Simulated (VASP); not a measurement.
# ReTc3 (Pm-3m) in VASP: a series of runs

ReTc3 is run at these levels: r2SCAN; tasks: relaxation of cell and atoms.

All numbers are computed with VASP 6.6.1; they aren't measurements. Logs are shortened: lines on timing, memory, paths and dates and some standing lists are left out, and cuts for length are marked.

## (1) The cell of the first run

Symmetry: Pm-3m, No. 221, cubic system. The conventional cell has a = 3.860 Å, b = 3.860 Å, c = 3.860 Å, α = 90.00°, β = 90.00°, γ = 90.00°. Tc (site symmetry 4/mmm) has 8 Tc at 2.73 Å and 4 Re at 2.73 Å within 3.6 Å. Re (site symmetry m-3m) has 12 Tc at 2.73 Å within 3.6 Å.

## (2) Relaxation of cell and atoms, r2SCAN

The input, POSCAR:

```
ReTc3
1.0
    3.8600000000      0.0000000000      0.0000000000
    0.0000000000      3.8600000000      0.0000000000
    0.0000000000      0.0000000000      3.8600000000
Tc Re
3 1
Direct
    0.0000000000      0.0000000000      0.0000000000
    0.0000000000      0.5000000000      0.5000000000
    0.5000000000      0.0000000000      0.5000000000
    0.5000000000      0.5000000000      0.0000000000
```

The input, INCAR.step1:

```
  ALGO = Normal
  EDIFF = 1E-4
  ENCUT = 600
  GGA = PE
  ISMEAR = 0
  LASPH = T
  LCHARG = F
  LREAL = F
  LWAVE = T
  NELM = 100
  PREC = Accurate
  SIGMA = 0.05
```

The input, INCAR.step2:

```
  ALGO = Normal
  EDIFF = 1E-7
  EDIFFG = -0.01
  ENCUT = 600
  IBRION = 2
  ISIF = 3
  ISMEAR = 0
  ISTART = 1
  LASPH = T
  LCHARG = F
  LMIXTAU = T
  LREAL = F
  LWAVE = F
  METAGGA = R2SCAN
  NELM = 100
  NSW = 80
  PREC = Accurate
  SIGMA = 0.05
```

The input, KPOINTS:

```
k-points
0
Gamma
  5 5 5
```

Potentials or basis: VASP PAW PBE potentials, release 64 (Tc_pv, Re).

Run with:

```
> cat potpaw_PBE.64/Tc_pv/POTCAR potpaw_PBE.64/Re/POTCAR > POTCAR
> cp INCAR.step1 INCAR
> mpirun -np 1 vasp_std > vasp.out
> cp INCAR.step2 INCAR
> mpirun -np 1 vasp_std > vasp.out
```

OUTCAR:

```text
EDIFF = 1E-7
   EDIFFG = -0.01
   ENCUT = 600
   IBRION = 2
   ISIF = 3
   ISMEAR = 0
   ISTART = 1
   LASPH = T
   LREAL = F
   METAGGA = R2SCAN
   NELM = 100
   NSW = 80
   PREC = Accurate

 ion  position               nearest neighbor table
   1  0.000  0.000  0.000-   2 2.73   3 2.73   4 2.73   2 2.73   3 2.73   2 2.73   4 2.73   2 2.73
                             3 2.73   4 2.73   3 2.73   4 2.73
   2  0.000  0.500  0.500-   1 2.73   3 2.73   4 2.73   1 2.73   4 2.73   1 2.73   3 2.73   1 2.73
                             3 2.73   4 2.73   4 2.73   3 2.73
   3  0.500  0.000  0.500-   1 2.73   2 2.73   4 2.73   1 2.73   4 2.73   2 2.73   4 2.73   4 2.73
                             1 2.73   2 2.73   1 2.73   2 2.73
   4  0.500  0.500  0.000-   1 2.73   2 2.73   3 2.73   2 2.73   3 2.73   1 2.73   3 2.73   3 2.73
                             1 2.73   2 2.73   2 2.73   1 2.73

  LATTYP: Found a simple cubic cell.
 ALAT       =     3.8600000000

  Lattice vectors:

 A1 = (   3.8600000000,   0.0000000000,   0.0000000000)
 A2 = (   0.0000000000,   3.8600000000,   0.0000000000)
 A3 = (   0.0000000000,   0.0000000000,   3.8600000000)

Analysis of symmetry for initial positions (statically):
=====================================================================
 Subroutine PRICEL returns:
 Original cell was already a primitive cell.

 Routine SETGRP: Setting up the symmetry group for a
 simple cubic supercell.

 Subroutine GETGRP returns: Found 48 space group operations
 (whereof 16 operations were pure point group operations)
 out of a pool of 48 trial point group operations.

The static configuration has the point symmetry D_4h.
 The point group associated with its full space group is O_h .

Analysis of symmetry for dynamics (positions and initial velocities):
=====================================================================
 Subroutine PRICEL returns:
 Original cell was already a primitive cell.

 Routine SETGRP: Setting up the symmetry group for a
 simple cubic supercell.

 Subroutine GETGRP returns: Found 48 space group operations
 (whereof 16 operations were pure point group operations)
 out of a pool of 48 trial point group operations.

The dynamic configuration has the point symmetry D_4h.
 The point group associated with its full space group is O_h .

 Subroutine INISYM returns: Found 48 space group operations
 (whereof 16 operations are pure point group operations),
 and found     1 'primitive' translations

----------------------------------------------------------------------------------------

                                     Primitive cell

  volume of cell :      57.5125

  direct lattice vectors                    reciprocal lattice vectors
     3.860000000  0.000000000  0.000000000     0.259067358  0.000000000  0.000000000
     0.000000000  3.860000000  0.000000000     0.000000000  0.259067358  0.000000000
     0.000000000  0.000000000  3.860000000     0.000000000  0.000000000  0.259067358

  length of vectors
     3.860000000  3.860000000  3.860000000     0.259067358  0.259067358  0.259067358

  position of ions in fractional coordinates (direct lattice)
     0.000000000  0.000000000  0.000000000
     0.000000000  0.500000000  0.500000000
     0.500000000  0.000000000  0.500000000
     0.500000000  0.500000000  0.000000000

  ion indices of the primitive-cell ions
   primitive index   ion index
                 1           1
                 2           2
                 3           3
                 4           4

----------------------------------------------------------------------------------------

 KPOINTS: k-points

Automatic generation of k-mesh.
 Grid dimensions read from file:
 generate k-points for:    5    5    5

 Generating k-lattice:

  Cartesian coordinates                     Fractional coordinates (reciprocal lattice)
     0.051813472  0.000000000  0.000000000     0.200000000  0.000000000  0.000000000
     0.000000000  0.051813472  0.000000000     0.000000000  0.200000000  0.000000000
     0.000000000  0.000000000  0.051813472     0.000000000  0.000000000  0.200000000

  Length of vectors
     0.051813472  0.051813472  0.051813472

  Shift w.r.t. Gamma in fractional coordinates (k-lattice)
     0.000000000  0.000000000  0.000000000

 Subroutine IBZKPT returns following result:
 ===========================================

 Found     10 irreducible k-points:

 Following reciprocal coordinates:
            Coordinates               Weight
  0.000000  0.000000  0.000000      1.000000
  0.200000  0.000000  0.000000      6.000000
  0.400000  0.000000  0.000000      6.000000
  0.200000  0.200000  0.000000     12.000000
  0.400000  0.200000  0.000000     24.000000
  0.400000  0.400000  0.000000     12.000000
  0.200000  0.200000  0.200000      8.000000
  0.400000  0.200000  0.200000     24.000000
  0.400000  0.400000  0.200000     24.000000
  0.400000  0.400000  0.400000      8.000000
   k-points           NKPTS =     10   k-points in BZ     NKDIM =     10   number of bands    NBANDS=     27
   number of dos      NEDOS =    301   number of ions     NIONS =      4
   total plane-waves  NPLWV =  32768
   dimension x,y,z NGX =    32 NGY =   32 NGZ =   32
   dimension x,y,z NGXF=    64 NGYF=   64 NGZF=   64
   ions per type =               3   1
   NGX,Y,Z   is equivalent  to a cutoff of  13.78, 13.78, 13.78 a.u.
   NGXF,Y,Z  is equivalent  to a cutoff of  27.56, 27.56, 27.56 a.u.
 SYSTEM =  unknown system
   PREC   = accura    normal or accurate (medium, high low for compatibility)
   ISTART =      1    job   : 0-new  1-cont  2-samecut
   ICHARG =      0    charge: 1-file 2-atom 10-const
   ISPIN  =      1    spin polarized calculation?
   LNONCOLLINEAR =      F non collinear calculations
   LSORBIT =      F    spin-orbit coupling
   LASPH  =      T    aspherical Exc in radial PAW
   ENCUT  =  600.0 eV  44.10 Ry    6.64 a.u.   7.71  7.71  7.71*2*pi/ulx,y,z
   NELM   =    100;   NELMIN=  2; NELMDL=  0     # of ELM steps
   EDIFF  = 0.1E-06   stopping-criterion for ELM
   LREAL  =      F    real-space projection
   EDIFFG = -.1E-01   stopping-criterion for IOM
   NSW    =     80    number of steps for IOM
   IBRION =      2    ionic relax: 0-MD 1-quasi-New 2-CG
   NFREE  =      1    steps in history (QN), initial steepest desc. (CG)
   ISIF   =      3    stress and relaxation
   ISYM   =      2    0-nonsym 1-usesym 2-fastsym
   POTIM  = 0.5000    time-step for ionic-motion
   TEBEG  =    0.0;   TEEND  =   0.0 temperature during run
   PSTRESS=    0.0 pullay stress
   NELECT =      46.0000    total number of electrons
   NUPDOWN=      -1.0000    fix difference up-down
   EMIN   =  10.00;   EMAX   =-10.00  energy-range for DOS
   EFERMI =   0.00;   METHOD = LEGACY
   ISMEAR =     0;   SIGMA  =   0.05  broadening in eV -4-tet -1-fermi 0-gaus
   EFERMI_NEDOS =   21; number of points for ismear=-14 and -15
   IALGO  =     38    algorithm
   IMIX   =      4    mixing-type and parameters
     AMIX     =   0.40;   BMIX     =  1.00
     AMIX_MAG =   1.60;   BMIX_MAG =  1.00
  volume/ion in A,a.u.               =      14.38        97.03
  Fermi-wavevector in a.u.,A,eV,Ry     =   1.519638  2.871699 31.419928  2.309300
  Thomas-Fermi vector in A             =   2.628597
   LORBIT       =      0    0 simple, 1 ext, 2 COOP (PROOUT), +10 PAW based schemes
   METAGGA = R2SCAN    functional components
   LHFCALC =     F    Hartree Fock is set to
   AEXX    =    0.0000 exact exchange contribution
   IVDW    =     0    specifies the selected vdW correction
   LEPSILON=     F    determine dielectric tensor
   LRPA    =     F    only Hartree local field effects (RPA)
 conjugate gradient relaxation of ions
 non-spin polarized calculation
 Gauss-broadening in eV      SIGMA  =   0.05
  energy-cutoff  :      600.00
  volume of cell :       57.51
 maximum number of plane-waves:      1935
 NGX is ok and might be reduce to    32
   NGX = 15   NGY = 15   NGZ = 15

--------------------------------------- Ionic step        1  -------------------------------------------

 number of electron      46.0000004 magnetization

 Free energy of the ion-electron system (eV)
  ---------------------------------------------------
  ext. energy  EPLUGINS =         0.00000000
  ---------------------------------------------------
  free energy    TOTEN  =      -130.04436628 eV

  energy without entropy =     -130.03865990  energy(sigma->0) =     -130.04151309

------------------------ aborting loop because EDIFF is reached ----------------------------------------

  FORCE on cell =-STRESS in cart. coord.  units (eV):
  Direction    XX          YY          ZZ          XY          YZ          ZX
  --------------------------------------------------------------------------------------
  -------------------------------------------------------------------------------------
  Total        0.9410478      0.9410478      0.9410478      0.0000000     -0.0000000     -0.0000000
  in kB       26.2156331     26.2156331     26.2156331      0.0000000     -0.0000000     -0.0000000
  external PRESSURE =      26.2156331 kB  Pullay stress =       0.0000000 kB

 VOLUME and BASIS-vectors are now :
 -----------------------------------------------------------------------------
  energy-cutoff  :      600.00
  volume of cell :       57.51
      direct lattice vectors                 reciprocal lattice vectors
     3.860000000  0.000000000  0.000000000     0.259067358  0.000000000  0.000000000
     0.000000000  3.860000000  0.000000000     0.000000000  0.259067358  0.000000000
     0.000000000  0.000000000  3.860000000     0.000000000  0.000000000  0.259067358
[... 39 lines left out ...]
 POSITION                                       TOTAL-FORCE (eV/Angst)
 -----------------------------------------------------------------------------------
      0.00000      0.00000      0.00000         0.000000     -0.000000      0.000000
      0.00000      1.95190      1.95190         0.000000      0.000000      0.000000
      1.95190     -0.00000      1.95190         0.000000      0.000000      0.000000
      1.95190      1.95190     -0.00000         0.000000      0.000000      0.000000
 -----------------------------------------------------------------------------------
    total drift:                                0.000000      0.000000     -0.000000

  FREE ENERGIE OF THE ION-ELECTRON SYSTEM (eV)
  ---------------------------------------------------
  free  energy   TOTEN  =      -130.0054763219 eV

  energy  without entropy=     -129.9994659356  energy(sigma->0) =     -130.00247113

--------------------------------------- Ionic step        3  -------------------------------------------

 number of electron      46.0000005 magnetization

 Free energy of the ion-electron system (eV)
  ---------------------------------------------------
  ext. energy  EPLUGINS =         0.00000000
  ---------------------------------------------------
  free energy    TOTEN  =      -130.04782906 eV

  energy without entropy =     -130.04210488  energy(sigma->0) =     -130.04496697

 E-fermi :  11.4323     XC(G=0): -15.0702

 val. band max:       11.3409419715   @ k =   0.4000   0.4000   0.4000
 cond. band min:      11.4373062502   @ k =   0.4000   0.4000   0.0000
 fundamental gap:      0.0963642787
 Fermi energy:        11.4323314381

 k-point     1 :       0.0000    0.0000    0.0000
  band No.  band energies     occupation
      1     -29.2339      2.00000
      2     -29.2339      2.00000
      3     -29.2339      2.00000
      4     -28.6881      2.00000
      5     -28.6881      2.00000
      6     -28.6881      2.00000
[... 19 lines left out ...]
     26      14.9545      0.00000
     27      15.1295      0.00000
[... 290 lines left out ...]
 POSITION                                       TOTAL-FORCE (eV/Angst)
 -----------------------------------------------------------------------------------
      0.00000      0.00000      0.00000         0.000000     -0.000000      0.000000
      0.00000      1.93485      1.93485         0.000000      0.000000      0.000000
      1.93485     -0.00000      1.93485         0.000000      0.000000      0.000000
      1.93485      1.93485     -0.00000         0.000000      0.000000      0.000000
 -----------------------------------------------------------------------------------
    total drift:                                0.000000      0.000000     -0.000000

  FREE ENERGIE OF THE ION-ELECTRON SYSTEM (eV)
  ---------------------------------------------------
  free  energy   TOTEN  =      -130.0478290555 eV

  energy  without entropy=     -130.0421048755  energy(sigma->0) =     -130.04496697

 reached required accuracy - stopping structural energy minimisation
```

It took 7.7 min on 1 thread of AMD EPYC 9755, shared host; peak memory 0.16 GiB.

Results:

| Property | Result |
| --- | --- |
| Free energy | -130.0478 eV |
| Relaxed volume | 14.49 Å³/atom |
| Relaxed cell | a = 3.870 Å, b = 3.870 Å, c = 3.870 Å, α = 90.00°, β = 90.00°, γ = 90.00° |
| Space group after relaxing (to 0.1 Å) | Pm-3m (No. 221) |
| Energy gained by relaxing | 0.9 meV/atom |
| Ionic steps | 3 |
| Pressure after relaxing | 0.0 GPa |
| Band gap on the k mesh | zero (bands 23 and 24 overlap by 4.21 eV) |

The path:
```tsv
step	energy change (eV)	largest force (eV/Å)	pressure (GPa)	volume (Å³)
1	0.0000	0.0000	2.62	57.51
2	0.0389	0.0000	-8.53	59.49
3	-0.0035	0.0000	-0.01	57.95
```

Final structure:
```
CELL_PARAMETERS angstrom
3.86971 0.00000 0.00000
0.00000 3.86971 0.00000
0.00000 0.00000 3.86971
ATOMIC_POSITIONS crystal
Tc 0.00000 0.00000 0.00000
Tc 0.00000 0.50000 0.50000
Tc 0.50000 0.00000 0.50000
Re 0.50000 0.50000 0.00000
```

Caveat: the PAW data sets were made with another functional, which shifts forces and pressure a little; spin-orbit coupling is left out, which moves the levels of the heavy elements.

## (3) Relaxation of cell and atoms, r2SCAN

This run uses another cell than the first one, of 14.46 Å³/atom.

The input, POSCAR:

```
ReTc3
1.0
    3.8673612560      0.0000000000      0.0000000000
    0.0000000000      3.8673612560      0.0000000000
    0.0000000000      0.0000000000      3.8673612560
Tc Re
3 1
Direct
    0.0000000000      0.0000000000      0.0000000000
    0.0000000000      0.5000000000      0.5000000000
    0.5000000000      0.0000000000      0.5000000000
    0.5000000000      0.5000000000      0.0000000000
```

The input, INCAR.step1:

```
SYSTEM = ReTc3
PREC = Accurate
ENCUT = 600
ISMEAR = 0
SIGMA = 0.05
LREAL = .False.
LASPH = .True.
NELM = 80
GGA = PE
ALGO = Normal
EDIFF = 1E-4
LWAVE = .True.
LCHARG = .False.
```

The input, INCAR.step2:

```
SYSTEM = ReTc3
PREC = Accurate
ENCUT = 600
EDIFF = 1E-7
ISMEAR = 0
SIGMA = 0.05
LREAL = .False.
LASPH = .True.
NELM = 80
ALGO = Normal
ISIF = 3
LWAVE = .False.
LCHARG = .False.
METAGGA = R2SCAN
LMIXTAU = .True.
IBRION = 2
NSW = 80
EDIFFG = -0.01
ISTART = 1
```

The input, KPOINTS:

```
Automatic mesh
0
Gamma
  5 5 5
  0 0 0
```

Potentials or basis: VASP PAW PBE potentials, release 64 (Tc_pv, Re).

Run with:

```
> cat potpaw_PBE.64/Tc_pv/POTCAR potpaw_PBE.64/Re/POTCAR > POTCAR
> cp INCAR.step1 INCAR
> mpirun -np 1 vasp_std > vasp.out
> cp INCAR.step2 INCAR
> mpirun -np 1 vasp_std > vasp.out
```

Wall time 6.5 min (1 thread of AMD EPYC 9755, shared host); peak memory 0.17 GiB.

Results (log left out):

```
Free energy                           : -130.0479 eV
Relaxed volume                        : 14.49 Å³/atom
Relaxed cell                          : a = 3.870 Å, b = 3.870 Å, c = 3.870 Å, α = 90.00°, β = 90.00°, γ = 90.00°
Space group after relaxing (to 0.1 Å) : Pm-3m (No. 221)
Energy gained by relaxing             : 0.0 meV/atom
Ionic steps                           : 3
Pressure after relaxing               : 0.0 GPa
Band gap on the k mesh                : zero (bands 23 and 24 overlap by 4.21 eV)
```

Step by step:
| step | energy change (eV) | largest force (eV/Å) | pressure (GPa) | volume (Å³) |
| --- | --- | --- | --- | --- |
| 1 | 0.0000 | 0.0000 | 0.62 | 57.84 |
| 2 | 0.0023 | 0.0000 | -2.13 | 58.31 |
| 3 | -0.0002 | 0.0000 | 0.02 | 57.94 |

Final structure:
```
CELL_PARAMETERS angstrom
3.86961 0.00000 0.00000
0.00000 3.86961 0.00000
0.00000 0.00000 3.86961
ATOMIC_POSITIONS crystal
Tc 0.00000 0.00000 0.00000
Tc 0.00000 0.50000 0.50000
Tc 0.50000 0.00000 0.50000
Re 0.50000 0.50000 0.00000
```

Levels at points of the mesh, in eV from the Fermi level:
| k point | band 19 | band 20 | band 21 | band 22 | band 23 | band 24 | band 25 | band 26 |
| --- | --- | --- | --- | --- | --- | --- | --- | --- |
| (0.00, 0.00, 0.00) | -1.92 | 1.03 | 1.03 | 2.94 | 3.39 | 3.39 | 3.48 | 3.48 |

Caveat: the PAW data sets were made with another functional, which shifts forces and pressure a little; spin-orbit coupling is left out, which moves the levels of the heavy elements.

The gap in the log of VASP goes by the Fermi energy; the results here count the filled bands.